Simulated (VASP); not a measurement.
VASP runs on CsZn4P3 (space group P4/mmm) share one base input (LDA (Ceperley-Alder, Perdew-Zunger), plane waves, VASP's LDA PAW potentials (set 64)) and change the settings named in each case.

### INCAR
```
ALGO = Normal
EDIFF = 1E-6
ENCUT = 300
ISIF = 2
ISMEAR = -1
LASPH = .True.
LCHARG = .False.
LMAXMIX = 4
LREAL = .False.
LWAVE = .False.
NELM = 100
PREC = Accurate
SIGMA = 0.1
SYSTEM = CsZn4P3
```

POSCAR:
```
CsZn4P3
1
    3.9566600000     0.0000000000     0.0000000000
    0.0000000000     3.9566600000     0.0000000000
    0.0000000000     0.0000000000    10.1810280000
Cs Zn P
1 4 3
Direct
  0.0000000000   0.0000000000   0.5000000000
  0.5000000000   0.0000000000   0.8484400000
  0.5000000000   0.0000000000   0.1515600000
  0.0000000000   0.5000000000   0.8484400000
  0.0000000000   0.5000000000   0.1515600000
  0.5000000000   0.5000000000   0.7267000000
  0.5000000000   0.5000000000   0.2733000000
  0.0000000000   0.0000000000   0.0000000000
```

**KPOINTS**
```
Automatic mesh
0
Gamma
4 4 2
0 0 0
```

POTCAR, in this order: Cs_sv Zn P (LDA.64 set). Program: vasp_std.

```csv
change,E(σ→0) (eV/atom),pressure (GPa),largest force (eV/Å),−TS (eV)
base run,-3.6137,1.32,0.511,-0.0314
"GGA = PS, POTCAR Cs_sv Zn P (PBE.64 set)",-3.3408,3.77,0.734,-0.0299
"GGA_COMPAT = .FALSE., LNONCOLLINEAR = .TRUE., LSORBIT = .TRUE., MAGMOM = 0.0 0.0 0.0 0.0 0.0 0.0 0.0 0.0 0.0 0.0 0.0 0.0 0.0 0.0 0.0 0.0 0.0 0.0 0.0 0.0 0.0 0.0 0.0 0.0, program vasp_ncl",-3.6348,___,0.511,___
KPOINTS 6×6×3 Γ-centred mesh,-3.6355,1.23,0.555,-0.0170
```

**Question.** Some entries are withheld; supply them.

**Answer.** 
- GGA_COMPAT = .FALSE., LNONCOLLINEAR = .TRUE., LSORBIT = .TRUE., MAGMOM = 0.0 0.0 0.0 0.0 0.0 0.0 0.0 0.0 0.0 0.0 0.0 0.0 0.0 0.0 0.0 0.0 0.0 0.0 0.0 0.0 0.0 0.0 0.0 0.0, program vasp_ncl, pressure (GPa): 1.31
- GGA_COMPAT = .FALSE., LNONCOLLINEAR = .TRUE., LSORBIT = .TRUE., MAGMOM = 0.0 0.0 0.0 0.0 0.0 0.0 0.0 0.0 0.0 0.0 0.0 0.0 0.0 0.0 0.0 0.0 0.0 0.0 0.0 0.0 0.0 0.0 0.0 0.0, program vasp_ncl, −TS (eV): -0.0312

Energies of different potentials or functionals have different zeros.  Unless said otherwise, spin-orbit coupling is left out, though it shifts the bands of the heavy elements here. At 300 eV the pressure can carry a Pulay error.

Left out are runs that ran out of time, are held back, or changed the cell or the kind of run, fixed moments of cells without a moment, rows past the twelfth, gaps on odd meshes, pressures of charged cells and columns that move by less than the noise.

The structure comes from a computed database's CsZn4P3 entry; how it stands against other phases isn't given here. The cell was not relaxed at this level, forces remain on its atoms, its lattice was scaled by up to 2.5 %.
